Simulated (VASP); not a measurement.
# Li (Im-3m) in VASP: notebook

Li is run at these levels: PBEsol; tasks: single point.

Everything below comes from runs of VASP 6.6.1. Logs are shortened: lines on timing, memory, paths and dates and some standing lists are left out, and cuts for length are marked.

**1. The cell of the first run**

It takes space group Im-3m (No. 229, cubic). Conventional cell: a = 2.748 Å, b = 2.748 Å, c = 2.748 Å, α = 90.00°, β = 90.00°, γ = 90.00°. Li (site symmetry m-3m) has 14 Li at 2.38 to 2.75 Å within 3.1 Å.

**2. Single point, PBEsol**

INCAR reads:

```
PREC = Accurate ; ENCUT = 520
EDIFF = 1E-6 ; ISMEAR = -1
SIGMA = 0.08 ; LREAL = F
LASPH = T ; NELM = 80
ALGO = Normal ; ISIF = 2
LWAVE = F ; LCHARG = F
GGA = PS ; NBANDS = 8
```

KPOINTS reads:

```
regular mesh
0
Gamma
  20 20 20
```

POSCAR reads:

```
Li
1.0
   -1.3739000536      1.3739000536      1.3739000536
    1.3739000536     -1.3739000536      1.3739000536
    1.3739000536      1.3739000536     -1.3739000536
Li
1
Direct
    0.0000000000      0.0000000000      0.0000000000
```

Potentials or basis: VASP PAW PBE potentials, release 64 (Li_sv).

The run is started by

```bash
$ cat potpaw_PBE.64/Li_sv/POTCAR > POTCAR
$ mpirun -np 1 vasp_std > vasp.out
```

OUTCAR:

```text
PREC = Accurate
   ENCUT = 520
   EDIFF = 1E-6
   ISMEAR = -1
   LREAL = F
   LASPH = T
   NELM = 80
   ISIF = 2
   GGA = PS

 ion  position               nearest neighbor table
   1  0.000  0.000  0.000-

  LATTYP: Found a body centered cubic cell.
 ALAT       =     2.7478001072

  Lattice vectors:

 A1 = (  -1.3739000536,   1.3739000536,   1.3739000536)
 A2 = (   1.3739000536,  -1.3739000536,   1.3739000536)
 A3 = (   1.3739000536,   1.3739000536,  -1.3739000536)

Analysis of symmetry for initial positions (statically):
=====================================================================
 Subroutine PRICEL returns:
 Original cell was already a primitive cell.

 Routine SETGRP: Setting up the symmetry group for a
 body centered cubic supercell.

 Subroutine GETGRP returns: Found 48 space group operations
 (whereof 48 operations were pure point group operations)
 out of a pool of 48 trial point group operations.

The static configuration has the point symmetry O_h .

Analysis of symmetry for dynamics (positions and initial velocities):
=====================================================================
 Subroutine PRICEL returns:
 Original cell was already a primitive cell.

 Routine SETGRP: Setting up the symmetry group for a
 body centered cubic supercell.

 Subroutine GETGRP returns: Found 48 space group operations
 (whereof 48 operations were pure point group operations)
 out of a pool of 48 trial point group operations.

The dynamic configuration has the point symmetry O_h .

 Subroutine INISYM returns: Found 48 space group operations
 (whereof 48 operations are pure point group operations),
 and found     1 'primitive' translations

----------------------------------------------------------------------------------------

                                     Primitive cell

  volume of cell :      10.3735

  direct lattice vectors                    reciprocal lattice vectors
    -1.373900054  1.373900054  1.373900054     0.000000000  0.363927491  0.363927491
     1.373900054 -1.373900054  1.373900054     0.363927491  0.000000000  0.363927491
     1.373900054  1.373900054 -1.373900054     0.363927491  0.363927491  0.000000000

  length of vectors
     2.379664697  2.379664697  2.379664697     0.514671194  0.514671194  0.514671194

  position of ions in fractional coordinates (direct lattice)
     0.000000000  0.000000000  0.000000000

  ion indices of the primitive-cell ions
   primitive index   ion index
                 1           1

----------------------------------------------------------------------------------------

 KPOINTS: regular mesh

Automatic generation of k-mesh.
 Grid dimensions read from file:
 generate k-points for:   20   20   20

 Generating k-lattice:

  Cartesian coordinates                     Fractional coordinates (reciprocal lattice)
     0.000000000  0.018196375  0.018196375     0.050000000  0.000000000  0.000000000
     0.018196375  0.000000000  0.018196375     0.000000000  0.050000000  0.000000000
     0.018196375  0.018196375  0.000000000     0.000000000  0.000000000  0.050000000

  Length of vectors
     0.025733560  0.025733560  0.025733560

  Shift w.r.t. Gamma in fractional coordinates (k-lattice)
     0.000000000  0.000000000  0.000000000

 Subroutine IBZKPT returns following result:
 ===========================================

 Found    256 irreducible k-points:

 Following reciprocal coordinates:
            Coordinates               Weight
  0.000000  0.000000  0.000000      1.000000
  0.050000  0.000000  0.000000     12.000000
  0.100000  0.000000  0.000000     12.000000
  0.150000  0.000000  0.000000     12.000000
  0.200000  0.000000  0.000000     12.000000
  0.250000  0.000000  0.000000     12.000000
[... 16 lines left out ...]
  0.200000  0.100000  0.000000     48.000000
  0.250000  0.100000  0.000000     48.000000
 [... further k-points ...]
   k-points           NKPTS =    256   k-points in BZ     NKDIM =    256   number of bands    NBANDS=      8
   number of dos      NEDOS =    301   number of ions     NIONS =      1
   total plane-waves  NPLWV =   5832
   dimension x,y,z NGX =    18 NGY =   18 NGZ =   18
   dimension x,y,z NGXF=    36 NGYF=   36 NGZF=   36
   ions per type =               1
   NGX,Y,Z   is equivalent  to a cutoff of  12.57, 12.57, 12.57 a.u.
   NGXF,Y,Z  is equivalent  to a cutoff of  25.15, 25.15, 25.15 a.u.
 SYSTEM =  unknown system
   PREC   = accura    normal or accurate (medium, high low for compatibility)
   ISTART =      0    job   : 0-new  1-cont  2-samecut
   ICHARG =      2    charge: 1-file 2-atom 10-const
   ISPIN  =      1    spin polarized calculation?
   LNONCOLLINEAR =      F non collinear calculations
   LSORBIT =      F    spin-orbit coupling
   LASPH  =      T    aspherical Exc in radial PAW
   ENCUT  =  520.0 eV  38.22 Ry    6.18 a.u.   4.42  4.42  4.42*2*pi/ulx,y,z
   NELM   =     80;   NELMIN=  2; NELMDL= -5     # of ELM steps
   EDIFF  = 0.1E-05   stopping-criterion for ELM
   LREAL  =      F    real-space projection
   EDIFFG = 0.1E-04   stopping-criterion for IOM
   NSW    =      0    number of steps for IOM
   IBRION =     -1    ionic relax: 0-MD 1-quasi-New 2-CG
   NFREE  =      0    steps in history (QN), initial steepest desc. (CG)
   ISIF   =      2    stress and relaxation
   ISYM   =      2    0-nonsym 1-usesym 2-fastsym
   POTIM  = 0.5000    time-step for ionic-motion
   TEBEG  =    0.0;   TEEND  =   0.0 temperature during run
   PSTRESS=    0.0 pullay stress
   NELECT =       3.0000    total number of electrons
   NUPDOWN=      -1.0000    fix difference up-down
   EMIN   =  10.00;   EMAX   =-10.00  energy-range for DOS
   EFERMI =   0.00;   METHOD = LEGACY
   ISMEAR =    -1;   SIGMA  =   0.08  broadening in eV -4-tet -1-fermi 0-gaus
   EFERMI_NEDOS =   21; number of points for ismear=-14 and -15
   IALGO  =     38    algorithm
   IMIX   =      4    mixing-type and parameters
     AMIX     =   0.40;   BMIX     =  1.00
     AMIX_MAG =   1.60;   BMIX_MAG =  1.00
  volume/ion in A,a.u.               =      10.37        70.00
  Fermi-wavevector in a.u.,A,eV,Ry     =   1.082614  2.045843 15.946736  1.172052
  Thomas-Fermi vector in A             =   2.218659
   LORBIT       =      0    0 simple, 1 ext, 2 COOP (PROOUT), +10 PAW based schemes
   GGA     = PS    functional components
   LHFCALC =     F    Hartree Fock is set to
   AEXX    =    0.0000 exact exchange contribution
   IVDW    =     0    specifies the selected vdW correction
   LEPSILON=     F    determine dielectric tensor
   LRPA    =     F    only Hartree local field effects (RPA)
 non-spin polarized calculation
  energy-cutoff  :      520.00
  volume of cell :       10.37
 maximum number of plane-waves:       321
 NGX is ok and might be reduce to    18
   NGX =  9   NGY =  9   NGZ =  9

 number of electron       3.0000006 magnetization

 Free energy of the ion-electron system (eV)
  ---------------------------------------------------
  ext. energy  EPLUGINS =         0.00000000
  ---------------------------------------------------
  free energy    TOTEN  =        -1.44056427 eV

  energy without entropy =       -1.43155281  energy(sigma->0) =       -1.43605854

 E-fermi :   3.1279     XC(G=0):  -8.8774

 val. band max:        3.1159530941   @ k =   0.4500   0.0500   0.0000
 cond. band min:       3.1336586982   @ k =  -0.3000   0.4500   0.1000
 fundamental gap:      0.0177056041
 Fermi energy:         3.1279258213

 k-point     1 :       0.0000    0.0000    0.0000
  band No.  band energies     occupation
      1     -41.9937      2.00000
      2      -0.9533      2.00000
      3      26.2062      0.00000
      4      26.2062      0.00000
      5      26.2062      0.00000
      6      33.0033      0.00000
      7      33.0034      0.00000
      8      33.0034      0.00000

 k-point     2 :       0.0500    0.0000    0.0000
  band No.  band energies     occupation
      1     -41.9874      2.00000
      2      -0.9012      2.00000
      3      25.7121      0.00000
      4      25.7844      0.00000
      5      26.0631      0.00000
      6      31.5224      0.00000
      7      31.7979      0.00000
      8      33.3372      0.00000

 k-point     3 :       0.1000    0.0000    0.0000
  band No.  band energies     occupation
      1     -41.9716      2.00000
      2      -0.7499      2.00000
      3      24.1323      0.00000
      4      24.8059      0.00000
      5      25.6239      0.00000
      6      30.0682      0.00000
      7      30.1918      0.00000
      8      32.7018      0.00000

 k-point     4 :       0.1500    0.0000    0.0000
  band No.  band energies     occupation
      1     -41.9470      2.00000
      2      -0.4934      2.00000
      3      21.8242      0.00000
      4      23.6830      0.00000
      5      24.9668      0.00000
      6      28.7282      0.00000
      7      29.4960      0.00000
      8      32.5581      0.00000

 k-point     5 :       0.2000    0.0000    0.0000
  band No.  band energies     occupation
      1     -41.9159      2.00000
      2      -0.1286      2.00000
      3      19.3305      0.00000
      4      22.6043      0.00000
      5      24.2073      0.00000
      6      27.4485      0.00000
      7      29.4048      0.00000
      8      32.8303      0.00000
[... 177 lines left out ...]
 k-point    22 :       0.1500    0.1000   -0.0000
  band No.  band energies     occupation
      1     -41.9036      2.00000
      2       0.0335      2.00000
      3      19.1159      0.00000
      4      21.1402      0.00000
      5      23.0421      0.00000
      6      29.0278      0.00000
      7      29.5329      0.00000
      8      33.1842      0.00000

 k-point    23 :       0.2000    0.1000    0.0000
  band No.  band energies     occupation
      1     -41.8708      2.00000
      2       0.5159      2.00000
      3      16.7669      0.00000
      4      20.1976      0.00000
      5      22.2187      0.00000
      6      28.9506      0.00000
      7      29.2537      0.00000
      8      33.9046      0.00000

 k-point    24 :       0.2500    0.1000    0.0000
  band No.  band energies     occupation
      1     -41.8381      2.00000
      2       1.1067      2.00000
      3      14.5579      0.00000
      4      19.4194      0.00000
      5      21.5048      0.00000
      6      28.4086      0.00000
      7      29.5830      0.00000
      8      34.8271      0.00000

 [... further k-points ...]
[... 5 lines left out ...]
  --------------------------------------------------------------------------------------
  -------------------------------------------------------------------------------------
  Total        1.7970415      1.7970415      1.7970415      0.0000000      0.0000000     -0.0000000
  in kB      277.5513143    277.5513143    277.5513143      0.0000000      0.0000000     -0.0000000
  external PRESSURE =     277.5513143 kB  Pullay stress =       0.0000000 kB

 VOLUME and BASIS-vectors are now :
 -----------------------------------------------------------------------------
  energy-cutoff  :      520.00
  volume of cell :       10.37
      direct lattice vectors                 reciprocal lattice vectors
    -1.373900054  1.373900054  1.373900054     0.000000000  0.363927491  0.363927491
     1.373900054 -1.373900054  1.373900054     0.363927491  0.000000000  0.363927491
     1.373900054  1.373900054 -1.373900054     0.363927491  0.363927491  0.000000000

 POSITION                                       TOTAL-FORCE (eV/Angst)
 -----------------------------------------------------------------------------------
      0.00000      0.00000      0.00000        -0.000000      0.000000      0.000000
 -----------------------------------------------------------------------------------
    total drift:                                0.000000      0.000000      0.000000

  FREE ENERGIE OF THE ION-ELECTRON SYSTEM (eV)
  ---------------------------------------------------
  free  energy   TOTEN  =        -1.4405642724 eV

  energy  without entropy=       -1.4315528059  energy(sigma->0) =       -1.43605854
```

Run time: 6.2 s. Hardware: 1 thread of Intel Xeon 6975P-C (Granite Rapids), shared host; peak memory 0.12 GiB.

What came out:

* Free energy: -1.4406 eV
* Band gap on the k mesh: zero (an odd number of electrons rules out a gap without spin polarisation)

Caveat: the cutoff is under 1.25 times the usual one of these potentials, so pressure, stress and relaxed cells hold a basis-set (Pulay) error; the PAW data sets were made with another functional, which shifts forces and pressure a little.

**3. Single point, PBEsol**

INCAR reads:

```
SYSTEM = Li
PREC = Accurate
ENCUT = 520
EDIFF = 1E-7
ISMEAR = -1
SIGMA = 0.08
LREAL = .False.
LASPH = .True.
NELM = 60
ALGO = Normal
ISIF = 2
LWAVE = .False.
LCHARG = .False.
GGA = PS
NBANDS = 8
```

KPOINTS reads:

```
regular mesh
0
Gamma
  20 20 20
  0 0 0
```

POSCAR is that of step 2.

Potentials or basis: VASP PAW PBE potentials, release 64 (Li_sv).

The run is started by

```bash
$ cat potpaw_PBE.64/Li_sv/POTCAR > POTCAR
$ mpirun -np 1 vasp_std > vasp.out
```

It took 6.4 s on 1 thread of Intel Xeon 6975P-C (Granite Rapids), shared host; peak memory 0.12 GiB.

Results (log left out):

```yaml
Free_energy: -1.4406 eV
Band_gap_on_the_k_mesh: zero (an odd number of electrons rules out a gap without spin polarisation)
```

Levels at points of the mesh, in eV from the Fermi level:
| k point | band 1 | band 2 | band 3 | band 4 | band 5 |
| --- | --- | --- | --- | --- | --- |
| (0.00, 0.00, 0.00) | -45.12 | -4.08 | 23.08 | 23.08 | 23.08 |
| (0.50, 0.00, 0.00) | -44.90 | -0.02 | 6.31 | 16.25 | 18.35 |
| (0.50, 0.50, 0.50) | -44.77 | 8.45 | 8.45 | 8.45 | 11.47 |

Caveat: the cutoff is under 1.25 times the usual one of these potentials, so pressure, stress and relaxed cells hold a basis-set (Pulay) error; the PAW data sets were made with another functional, which shifts forces and pressure a little.
